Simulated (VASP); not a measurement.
InBi (space group P4/nmm): the measured cell of entry 1527695 of the Crystallography Open Database is

Space group P4/nmm, origin choice 1 (No. 129); a = b = 4.9589 Å, c = 4.8396 Å, α = β = γ = 90.00°

| atom | site | symmetry | x | y | z |
|---|---|---|---|---|---|
| In | 2a | -4m2 | 0.0000 | 0.0000 | 0.0000 |
| Bi | 2c | 4mm | 0.0000 | 0.5000 | 0.3918 |

These are PBEsol GGA, VASP's PBE PAW potentials (set 64) (plane waves; VASP 6.6.1) values and carry that method's errors. Settings: 400 eV cut-off, 7×7×7 Γ-centred mesh, tetrahedra with Blöchl corrections, potentials In_d Bi_d.

The calculation is for a static lattice at zero pressure; the measurement, whose temperature isn't given here, holds thermal and zero-point expansion. The entry's conditions were not checked, so it may have been measured under pressure.

Task: How far does the relaxed conventional cell lie from the measured one?

Result: 
```
             measured  computed  difference
-----------  --------  --------  ----------
a (Å)           4.959     4.900      -1.2 %
c (Å)           4.840     4.840      +0.0 %
V (Å³/atom)     29.75     29.05      -2.4 %
```

The structure comes from a measured InBi entry (P4/nmm) of the Crystallography Open Database, whose conditions weren't checked. It was relaxed first. Symmetry was kept, so distortions that lower it aren't found.
